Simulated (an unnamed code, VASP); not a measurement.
# TiSnGe2As4SeS (1T-SnSSe under TiGe2As4, AA'): VASP beside the unnamed code, part 2 of 2

Wanted: the spread between two codes on one cell, functional and k mesh. The structure shown is the start of the unnamed-code relaxation below; VASP solves that cell, so the two are compared at the walk's first step.

VASP 6.6.1 and the unnamed code.

So far: The structure; the unnamed code: relaxation, PBE with D3(BJ).

### Step 3. VASP: single point, PBE with D3(BJ), start cell

Level of this step: PBE with D3(BJ), no spin polarisation; plane waves and PAW (Se, Sn_d, S, As, Ge_d, Ti_sv) (VASP).

The same cell, functional, mesh and smearing now go to VASP, with its own data sets.

Lines of VASP's logs that name or quote its potential files are left out.

INCAR reads:

```
SYSTEM = TiSnGe2As4SeS
PREC = Accurate
ENCUT = 410
EDIFF = 1E-06
NELM = 120
ISMEAR = -1
SIGMA = 0.05
LREAL = .FALSE.
ALGO = Normal
GGA = PE
IVDW = 12
NBANDS = 53
LASPH = .TRUE.
LORBIT = 11
LWAVE = .FALSE.
LCHARG = .FALSE.
ISIF = 2
LDIPOL = .TRUE.
IDIPOL = 3
DIPOL = 0.5 0.5 0.499
LVHAR = .TRUE.
GGA_COMPAT = .FALSE.
NELMDL = -8
KPAR = 2
```

POSCAR reads:

```
TiSnGe2As4SeS
1.0
    3.7575000000      0.0000000000      0.0000000000
   -1.8787500000      3.2540900000      0.0000000000
    0.0000000000      0.0000000000     59.7630830000
Se Sn S As Ge Ti
1 1 1 4 2 1
Direct
    0.6666667179      0.3333334358      0.3798331488
    0.0000000000      0.0000000000      0.3991334249
    0.3333334358      0.6666668715      0.4140996374
    0.3333334358      0.6666668715      0.4642978509
    0.0000000000      0.0000000000      0.5175581387
    0.0000000000      0.0000000000      0.5669065634
    0.3333334358      0.6666668715      0.6201668512
    0.0000000000      0.0000000000      0.4787381869
    0.0000000000      0.0000000000      0.6057265151
    0.3333334358      0.6666668715      0.5422323510
```

KPOINTS reads:

```
Automatic mesh
0
Gamma
12 12 1
0 0 0
```

Potentials, in the order of the species: Se, Sn_d, S, As, Ge_d and Ti_sv (PBE family, release 64).

Launch:

```console
mpirun -np 2 vasp_std
```

Numbers of over 12 decimals in the logs are rounded to 6 here.

Output:

```text
[banner, memory and clock lines left out]
running    2 mpi-ranks, on    1 nodes
 distrk:  each k-point on    1 cores,    2 groups
 distr:  one band on    1 cores,    1 groups

 POSCAR found type information on POSCAR SeSnS AsGeTi
 POSCAR found :  6 types and      10 ions
 LDA part: xc-table for (Slater+PW92), standard interpolation
|                                                                             |
|           W    W    AA    RRRRR   N    N  II  N    N   GGGG   !!!           |
|           W    W   A  A   R    R  NN   N  II  NN   N  G    G  !!!           |
|           W    W  A    A  R    R  N N  N  II  N N  N  G       !!!           |
|           W WW W  AAAAAA  RRRRR   N  N N  II  N  N N  G  GGG   !            |
|           WW  WW  A    A  R   R   N   NN  II  N   NN  G    G                |
|           W    W  A    A  R    R  N    N  II  N    N   GGGG   !!!           |
|                                                                             |
|     One of the lattice vectors is very long (>50 A), but AMIN is rather     |
|     large. This can spoil convergence since charge sloshing might occur     |
|     along the long lattice vector. If problems with convergence are         |
|     observed, try to decrease AMIN to a smaller value (e.g. 0.01).          |
|     Note: This warning only applies if the self-consistency cycle is        |
|     used.                                                                   |
|                                                                             |

 POSCAR, INCAR and KPOINTS ok, starting setup
 FFT: planning ... GRIDC
 FFT: planning ... GRID_SOFT
 FFT: planning ... GRID
 WAVECAR not read
 entering main loop
       N       E                     dE             d eps       ncg     rms          rms(c)
DAV:   1     0.759305275586E+03    0.75931E+03   -0.34686E+04  2398   0.140E+03
DAV:   2     0.685970349751E+02   -0.69071E+03   -0.67636E+03  2441   0.344E+02
DAV:   3    -0.396499896756E+02   -0.10825E+03   -0.10651E+03  2866   0.157E+02
DAV:   4    -0.481326713294E+02   -0.84827E+01   -0.84171E+01  2991   0.457E+01
DAV:   5    -0.486684579133E+02   -0.53579E+00   -0.53536E+00  3004   0.748E+00
DAV:   6    -0.486899992473E+02   -0.21541E-01   -0.21539E-01  3007   0.136E+00
DAV:   7    -0.486911600794E+02   -0.11608E-02   -0.11608E-02  3092   0.256E-01
DAV:   8    -0.486911850980E+02   -0.25019E-04   -0.25018E-04  3020   0.471E-02    0.174E+01
DAV:   9    -0.479618104492E+02    0.72937E+00   -0.33937E+01  2590   0.224E+01    0.186E+01
DAV:  10    -0.541271704513E+02   -0.61654E+01   -0.14737E+02  2778   0.362E+01    0.186E+01
DAV:  11    -0.469348850750E+02    0.71923E+01   -0.10693E+02  2903   0.185E+01    0.106E+01
DAV:  12    -0.633860986187E+02   -0.16451E+02   -0.10476E+02  3035   0.291E+01    0.145E+01
DAV:  13    -0.447983882303E+02    0.18588E+02   -0.11101E+02  3015   0.189E+01    0.344E+00
DAV:  14    -0.448485594860E+02   -0.50171E-01   -0.79305E+00  2420   0.645E+00    0.179E+00
[...]
DAV:  29    -0.448275716444E+02    0.13335E-05   -0.26111E-06  1951   0.640E-03    0.290E-02
DAV:  30    -0.448275616780E+02    0.99664E-05   -0.25566E-04  2452   0.749E-02    0.210E-02
DAV:  31    -0.448276082823E+02   -0.46604E-04   -0.13027E-04  2580   0.460E-02    0.224E-02
DAV:  32    -0.448276099483E+02   -0.16660E-05   -0.26917E-05  1934   0.205E-02    0.187E-02
DAV:  33    -0.448276128926E+02   -0.29443E-05   -0.26888E-06  2020   0.608E-03    0.168E-02
DAV:  34    -0.448275875542E+02    0.25338E-04   -0.49987E-05  2444   0.322E-02    0.782E-03
DAV:  35    -0.448275862037E+02    0.13505E-05   -0.80752E-06  2060   0.102E-02    0.519E-03
DAV:  36    -0.448275856859E+02    0.51777E-06   -0.15085E-06  1724   0.416E-03
   1 F= -.48372764E+02 E0= -.48366113E+02  d E =-.133026E-01
```

Parts of OUTCAR (step 3):

```text
ion  position               nearest neighbor table
   1  0.667  0.333  0.380-   2 2.46   2 2.46   2 2.46
   2  0.000  0.000  0.399-   3 2.35   3 2.35   3 2.35   1 2.46   1 2.46   1 2.46
   3  0.333  0.667  0.414-   2 2.35   2 2.35   2 2.35
   4  0.333  0.667  0.464-   8 2.33   8 2.33   8 2.33
   5  0.000  0.000  0.518-   8 2.32  10 2.62  10 2.62  10 2.62
   6  0.000  0.000  0.567-   9 2.32  10 2.62  10 2.62  10 2.62
   7  0.333  0.667  0.620-   9 2.33   9 2.33   9 2.33
   8  0.000  0.000  0.479-   5 2.32   4 2.33   4 2.33   4 2.33
   9  0.000  0.000  0.606-   6 2.32   7 2.33   7 2.33   7 2.33
  10  0.333  0.667  0.542-   5 2.62   5 2.62   6 2.62   6 2.62   5 2.62   6 2.62

  LATTYP: Found a hexagonal cell.
 ALAT       =     3.7575000000
 C/A-ratio  =    15.9050121091

 Subroutine GETGRP returns: Found  6 space group operations
 (whereof  6 operations were pure point group operations)

The static configuration has the point symmetry C_3v.

 Found     19 irreducible k-points:

   k-points           NKPTS =     19   k-points in BZ     NKDIM =     19   number of bands    NBANDS=     53

   dimension x,y,z NGX =    28 NGY =   28 NGZ =  400
   dimension x,y,z NGXF=    56 NGYF=   56 NGZF=  800

   ENCUT  =  410.0 eV  30.13 Ry    5.49 a.u.   6.20  6.20 98.67*2*pi/ulx,y,z

   NELECT =      86.0000    total number of electrons

 k-points in reciprocal lattice and weights: Automatic mesh
   0.00000000  0.00000000  0.00000000       0.007
   0.08333333  0.00000000  0.00000000       0.042
   0.16666667  0.00000000  0.00000000       0.042
   0.25000000  0.00000000  0.00000000       0.042
   0.33333333 -0.00000000  0.00000000       0.042
   0.41666667  0.00000000  0.00000000       0.042
   0.50000000  0.00000000  0.00000000       0.021
   0.08333333  0.08333333  0.00000000       0.042
   0.16666667  0.08333333  0.00000000       0.083
[...]
0.33333333  0.25000000  0.00000000       0.083
   0.33333333  0.33333333  0.00000000       0.014

 dipolmoment           0.000000      0.000000      0.020719 electrons x Angstroem

 average (electrostatic) potential at core
       1 -60.4717       2-109.9788       3 -94.1126       4 -56.6664       5 -55.5755
       6 -55.5518       7 -56.4893       8 -81.6830       9 -81.5772      10 -82.8232

 E-fermi :  -1.7333

 k-point     1 :       0.0000    0.0000    0.0000
  band No.  band energies     occupation
    ...
     40      -2.8556      2.00000
     41      -1.9369      1.96650
     42      -1.7762      1.40422
     43      -1.7761      1.40417
     44      -1.7700      1.35129
     45      -1.4865      0.01427
     46      -1.2550      0.00014
     47      -0.5188      0.00000
     48       0.2326      0.00000
     49       0.5758      0.00000
    ...

 k-point     2 :       0.0833    0.0000    0.0000
  band No.  band energies     occupation
    ...
     39      -3.1022      2.00000
     40      -2.8300      2.00000
     41      -1.9660      1.98115
     42      -1.8688      1.87530
     43      -1.7845      1.47196
     44      -1.2318      0.00009
     45      -1.0384      0.00000
     46      -0.6609      0.00000
     47      -0.4001      0.00000
     48       0.3241      0.00000
    ...

 k-point     3 :       0.1667    0.0000    0.0000
  band No.  band energies     occupation
    ...
     39      -3.1135      2.00000
     40      -2.7327      2.00000
     41      -2.3982      2.00000
     42      -2.0998      1.99869
     43      -1.8844      1.90720
     44      -1.0591      0.00000
     45      -0.6469      0.00000
     46      -0.3641      0.00000
     47      -0.2432      0.00000
     48       0.4778      0.00000
    ...

 Edisp (eV)   -3.54518

  Total      18.63523    18.63523    23.99925    -0.00000    -0.00000     0.00000
  in kB      40.85864    40.85863    52.61949    -0.00000    -0.00000     0.00000
  external pressure =       44.78 kB  Pullay stress =        0.00 kB

  energy-cutoff  :      410.00
  volume of cell :      730.74
      direct lattice vectors                 reciprocal lattice vectors
     3.757500000  0.000000000  0.000000000     0.266134398  0.153652788  0.000000000
    -1.878750000  3.254090000  0.000000000     0.000000000  0.307305575  0.000000000
     0.000000000  0.000000000 59.763083000     0.000000000  0.000000000  0.016732738

 POSITION                                       TOTAL-FORCE (eV/Angst)
 -----------------------------------------------------------------------------------
      1.87875      1.08470     22.70000        -0.000000      0.000000     -5.336379
      0.00000      0.00000     23.85344        -0.000000      0.000000     -0.020256
      0.00000      2.16939     24.74787         0.000000     -0.000000      4.384034
      0.00000      2.16939     27.74787        -0.000000      0.000000     -1.933089
      0.00000      0.00000     30.93087        -0.000000      0.000000      1.707092
      0.00000      0.00000     33.88008        -0.000000      0.000000     -1.682899
      0.00000      2.16939     37.06308        -0.000000      0.000000      2.706645
      0.00000      0.00000     28.61087        -0.000000      0.000000      1.503224
      0.00000      0.00000     36.20008         0.000000      0.000000     -1.343700
      0.00000      2.16939     32.40548         0.000000      0.000000      0.015329
 -----------------------------------------------------------------------------------
    total drift:                                0.000000     -0.001778      0.001252

  FREE ENERGIE OF THE ION-ELECTRON SYSTEM (eV)
  ---------------------------------------------------
  free  energy   TOTEN  =       -48.3727642967 eV

  energy  without entropy=      -48.3594616791  energy(sigma->0) =      -48.36611299

 vacuum level on the upper side and lower side of the slab         3.277         2.970

 total charge
# of ion       s       p       d       tot
------------------------------------------
    1        1.479   2.516   0.056   4.051
    2        1.042   1.352  10.316  12.710
    3        1.364   2.508   0.000   3.872
    4        1.263   1.574   0.048   2.885
    5        1.225   1.595   0.038   2.859
    6        1.222   1.600   0.038   2.859
    7        1.247   1.578   0.045   2.870
    8        1.126   1.317  10.092  12.535
    9        1.121   1.318  10.091  12.530
   10        2.169   6.124   1.871  10.164
--------------------------------------------------
tot         13.258  21.484  32.594  67.336

[... 3 further parts left out ...]
```

This run has no spin polarisation, so a moment on Ti, if there is one, isn't seen.

### Step 4. Comparison

Known differences besides the potentials themselves: the unnamed code cuts the interaction across the vacuum, VASP repeats the sheet with a dipole correction (LDIPOL); the data sets hold 136 valence electrons in the unnamed code (on its default PAW (the set named soft_2) files) and 86 in VASP; the cutoff is 420 eV in the unnamed code and 410 eV in VASP. Total energies have different zeros and are not compared.

Forces (eV/Å; atoms numbered as in POSCAR):

| atom | unnamed code x, y, z | VASP x, y, z |
| --- | --- | --- |
| Se1 | 0.000, 0.000, -5.319 | 0.000, 0.000, -5.336 |
| Sn2 | 0.000, 0.000, -0.045 | 0.000, 0.000, -0.020 |
| S3 | 0.000, 0.000, 4.394 | 0.000, 0.000, 4.384 |
| As4 | 0.000, 0.000, -1.896 | 0.000, 0.000, -1.933 |
| As5 | 0.000, 0.000, 1.692 | 0.000, 0.000, 1.707 |
| As6 | 0.000, 0.000, -1.667 | 0.000, 0.000, -1.683 |
| As7 | 0.000, 0.000, 2.668 | 0.000, 0.000, 2.707 |
| Ge8 | 0.000, 0.000, 1.496 | 0.000, 0.000, 1.503 |
| Ge9 | 0.000, 0.000, -1.340 | 0.000, 0.000, -1.344 |
| Ti10 | 0.000, 0.000, 0.016 | 0.000, 0.000, 0.015 |

The forces differ by 12 meV/Å r.m.s., which is 0.8 % of the r.m.s. force of 1.512 eV/Å (both taken over all components). Where the cell holds vacuum, a pressure given here is an average over it and none of the material.

### Step 5. Outcome

| Quantity | Value |
| --- | --- |
| r.m.s. force difference (single point, PBE with D3(BJ), start cell) | 0.80 % of the r.m.s. force |

What this shows: The r.m.s. force difference is 0.80 % of the r.m.s. force (single point, PBE with D3(BJ), start cell), within the 3 % picked in this series as the mark of a large difference. The data sets hold unlike numbers of valence electrons (136 in the unnamed code and 86 in VASP), so part of the differences may come from the potentials. Such differences can come from data sets, numerical settings and the points named under the comparisons, not from the functional's error against experiment.

[Lines on the potential files, build, host, timing and source positions are cut from VASP's logs without a mark.]

[Logs are printed without paths, hosts, clocks, repeated set-up lines and the standing remarks that a program may print on its own settings, such as how far it seeks lower states.]

[Hosts, paths, dates, database ids (printed as entryN), source tags and the programs' standing remarks are cut or masked in the printed files.]

[VASP runs that did not converge can be left out without a line of their own.]
